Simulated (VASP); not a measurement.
# Cd2TeS (P4/mmm) in VASP: single point with r2SCAN

Aim: the single point of Cd2TeS with r2SCAN.

Everything below comes from runs of VASP 6.6.1. Logs are shortened: lines on timing, memory, paths and dates and some standing lists are left out, and cuts for length are marked.

**1. The cell of the first run**

Symmetry: P4/mmm, No. 123, tetragonal system. Conventional cell: a = 4.114 Å, b = 4.114 Å, c = 5.770 Å, α = 90.00°, β = 90.00°, γ = 90.00°. S (site symmetry 4/mmm) has 6 Cd at 2.88 to 2.91 Å within 3.8 Å. Cd (site symmetry 4/mmm) has 2 S at 2.88 Å and 4 Te at 2.91 Å within 3.8 Å. Cd (site symmetry 4/mmm) has 2 Te at 2.88 Å and 4 S at 2.91 Å within 3.8 Å. Within 3.8 Å of Te (site symmetry 4/mmm) lie 6 Cd at 2.88 to 2.91 Å.

**2. Single point, r2SCAN**

File POSCAR:

```
Cd2TeS
1.0
    4.1137293873      0.0000000000      0.0000000000
    0.0000000000      4.1137293873      0.0000000000
    0.0000000000      0.0000000000      5.7695416818
S Cd Te
1 2 1
Direct
    0.0000000000      0.0000000000      0.0000000000
    0.0000000000      0.0000000000      0.5000000000
    0.5000000000      0.5000000000      0.0000000000
    0.5000000000      0.5000000000      0.5000000000
```

File INCAR.step1:

```
PREC = Accurate ; ENCUT = 550
ISMEAR = -1 ; SIGMA = 0.02
LREAL = False ; LASPH = True
NELM = 120 ; NBANDS = 26
GGA = PE ; ALGO = Normal
EDIFF = 1E-5 ; LWAVE = True
LCHARG = False ; GGA_COMPAT = False
```

File INCAR.step2:

```
PREC = Accurate ; ENCUT = 550
EDIFF = 1E-6 ; ISMEAR = -1
SIGMA = 0.02 ; LREAL = False
LASPH = True ; NELM = 120
ALGO = Normal ; ISIF = 2
LWAVE = False ; LCHARG = False
METAGGA = R2SCAN ; LMIXTAU = True
NBANDS = 26 ; ISTART = 1
GGA_COMPAT = False
```

File KPOINTS:

```
Automatic mesh
0
Gamma
  8 8 1
```

Potentials or basis: VASP PAW PBE potentials, release 64 (S, Cd, Te).

On the command line:

```sh
cat potpaw_PBE.64/S/POTCAR potpaw_PBE.64/Cd/POTCAR potpaw_PBE.64/Te/POTCAR > POTCAR
cp INCAR.step1 INCAR
mpirun -np 1 vasp_std > vasp.out
cp INCAR.step2 INCAR
mpirun -np 1 vasp_std > vasp.out
```

OUTCAR:

```text
PREC = Accurate
   ENCUT = 550
   EDIFF = 1E-6
   ISMEAR = -1
   LREAL = False
   LASPH = True
   NELM = 120
   ISIF = 2
   METAGGA = R2SCAN
   ISTART = 1

 ion  position               nearest neighbor table
   1  0.000  0.000  0.000-   2 2.88   2 2.88   3 2.91   3 2.91   3 2.91   3 2.91
   2  0.000  0.000  0.500-   1 2.88   1 2.88   4 2.91   4 2.91   4 2.91   4 2.91
   3  0.500  0.500  0.000-   4 2.88   4 2.88   1 2.91   1 2.91   1 2.91   1 2.91
   4  0.500  0.500  0.500-   3 2.88   3 2.88   2 2.91   2 2.91   2 2.91   2 2.91

  LATTYP: Found a simple tetragonal cell.
 ALAT       =     4.1137293873
 C/A-ratio  =     1.4025088037

  Lattice vectors:

 A1 = (   4.1137293873,   0.0000000000,   0.0000000000)
 A2 = (   0.0000000000,   4.1137293873,   0.0000000000)
 A3 = (   0.0000000000,   0.0000000000,   5.7695416818)

Analysis of symmetry for initial positions (statically):
=====================================================================
 Subroutine PRICEL returns:
 Original cell was already a primitive cell.

 Routine SETGRP: Setting up the symmetry group for a
 simple tetragonal supercell.

 Subroutine GETGRP returns: Found 16 space group operations
 (whereof 16 operations were pure point group operations)
 out of a pool of 16 trial point group operations.

The static configuration has the point symmetry D_4h.

Analysis of symmetry for dynamics (positions and initial velocities):
=====================================================================
 Subroutine PRICEL returns:
 Original cell was already a primitive cell.

 Routine SETGRP: Setting up the symmetry group for a
 simple tetragonal supercell.

 Subroutine GETGRP returns: Found 16 space group operations
 (whereof 16 operations were pure point group operations)
 out of a pool of 16 trial point group operations.

The dynamic configuration has the point symmetry D_4h.

 Subroutine INISYM returns: Found 16 space group operations
 (whereof 16 operations are pure point group operations),
 and found     1 'primitive' translations

----------------------------------------------------------------------------------------

                                     Primitive cell

  volume of cell :      97.6366

  direct lattice vectors                    reciprocal lattice vectors
[... 78 lines left out ...]
   LASPH  =      T    aspherical Exc in radial PAW
   ENCUT  =  550.0 eV  40.42 Ry    6.36 a.u.   7.87  7.87 11.03*2*pi/ulx,y,z
   NELM   =    120;   NELMIN=  2; NELMDL=  0     # of ELM steps
   EDIFF  = 0.1E-05   stopping-criterion for ELM
   LREAL  =      F    real-space projection
   EDIFFG = 0.1E-04   stopping-criterion for IOM
   NSW    =      0    number of steps for IOM
   IBRION =     -1    ionic relax: 0-MD 1-quasi-New 2-CG
   NFREE  =      0    steps in history (QN), initial steepest desc. (CG)
   ISIF   =      2    stress and relaxation
   ISYM   =      2    0-nonsym 1-usesym 2-fastsym
   POTIM  = 0.5000    time-step for ionic-motion
   TEBEG  =    0.0;   TEEND  =   0.0 temperature during run
   PSTRESS=    0.0 pullay stress
   NELECT =      36.0000    total number of electrons
   NUPDOWN=      -1.0000    fix difference up-down
   EMIN   =  10.00;   EMAX   =-10.00  energy-range for DOS
   EFERMI =   0.00;   METHOD = LEGACY
   ISMEAR =    -1;   SIGMA  =   0.02  broadening in eV -4-tet -1-fermi 0-gaus
   EFERMI_NEDOS =   21; number of points for ismear=-14 and -15
   IALGO  =     38    algorithm
   IMIX   =      4    mixing-type and parameters
     AMIX     =   0.40;   BMIX     =  1.00
     AMIX_MAG =   1.60;   BMIX_MAG =  1.00
  volume/ion in A,a.u.               =      24.41       164.72
  Fermi-wavevector in a.u.,A,eV,Ry     =   1.173919  2.218385 18.749991  1.378085
  Thomas-Fermi vector in A             =   2.310324
   LORBIT       =      0    0 simple, 1 ext, 2 COOP (PROOUT), +10 PAW based schemes
   METAGGA = R2SCAN    functional components
   LHFCALC =     F    Hartree Fock is set to
   AEXX    =    0.0000 exact exchange contribution
   IVDW    =     0    specifies the selected vdW correction
   LEPSILON=     F    determine dielectric tensor
   LRPA    =     F    only Hartree local field effects (RPA)
 non-spin polarized calculation
  energy-cutoff  :      550.00
  volume of cell :       97.64
 maximum number of plane-waves:      2867
 NGX is ok and might be reduce to    32
   NGX = 15   NGY = 15   NGZ = 23

 number of electron      35.9999986 magnetization

 Free energy of the ion-electron system (eV)
  ---------------------------------------------------
  ext. energy  EPLUGINS =         0.00000000
  ---------------------------------------------------
  free energy    TOTEN  =       -76.06900263 eV

  energy without entropy =      -76.06613616  energy(sigma->0) =      -76.06756939

 E-fermi :   3.3423     XC(G=0): -10.5550

 val. band max:        3.3204397491   @ k =   0.5000   0.3750   0.0000
 cond. band min:       3.3646607837   @ k =   0.3750   0.0000   0.0000
 fundamental gap:      0.0442210345
 Fermi energy:         3.3423182302

 k-point     1 :       0.0000    0.0000    0.0000
  band No.  band energies     occupation
      1      -9.4461      2.00000
      2      -8.4991      2.00000
      3      -5.2773      2.00000
      4      -5.2478      2.00000
      5      -5.0913      2.00000
      6      -5.0795      2.00000
[... 424 lines left out ...]
     25      12.9564      0.00000
     26      15.4445      0.00000

------------------------ aborting loop because EDIFF is reached ----------------------------------------

  FORCE on cell =-STRESS in cart. coord.  units (eV):
  Direction    XX          YY          ZZ          XY          YZ          ZX
  --------------------------------------------------------------------------------------
  -------------------------------------------------------------------------------------
  Total       -3.0611725     -3.0611725      0.8388666      0.0000000      0.0000000      0.0000000
  in kB      -50.2325963    -50.2325963     13.7654597      0.0000000      0.0000000      0.0000000
  external PRESSURE =     -28.8999110 kB  Pullay stress =       0.0000000 kB

 VOLUME and BASIS-vectors are now :
 -----------------------------------------------------------------------------
  energy-cutoff  :      550.00
  volume of cell :       97.64
      direct lattice vectors                 reciprocal lattice vectors
     4.113729387  0.000000000  0.000000000     0.243088426  0.000000000  0.000000000
     0.000000000  4.113729387  0.000000000     0.000000000  0.243088426  0.000000000
     0.000000000  0.000000000  5.769541682     0.000000000  0.000000000  0.173323993

 POSITION                                       TOTAL-FORCE (eV/Angst)
 -----------------------------------------------------------------------------------
      0.00000      0.00000      0.00000         0.000000      0.000000      0.000000
      0.00000      0.00000      2.88477         0.000000      0.000000      0.000000
      2.05686      2.05686      0.00000         0.000000      0.000000      0.000000
      2.05686      2.05686      2.88477         0.000000      0.000000      0.000000
 -----------------------------------------------------------------------------------
    total drift:                                0.000000     -0.000000     -0.000000

  FREE ENERGIE OF THE ION-ELECTRON SYSTEM (eV)
  ---------------------------------------------------
  free  energy   TOTEN  =       -76.0690026290 eV

  energy  without entropy=      -76.0661361578  energy(sigma->0) =      -76.06756939
```

Run time: 85 s. Hardware: 1 thread of Intel Xeon 8481C, shared host; peak memory 0.25 GiB.

What came out:

```yaml
Free_energy: -76.0690 eV
Pressure: -2.9 GPa
Band_gap_on_the_k_mesh: zero (bands 18 and 19 overlap by 0.84 eV)
```

Stress tensor (GPa, compression positive):
```
-5.02  0.00  0.00
 0.00 -5.02  0.00
 0.00  0.00  1.38
```

Caveat: the k points lie up to 1.09 Å⁻¹ apart, too coarse for converged energies and pressures of a metal; the PAW data sets were made with another functional, which shifts forces and pressure a little; spin-orbit coupling is left out, which moves the levels of the heavy elements.

The gap in the log of VASP goes by the Fermi energy; the results here count the filled bands.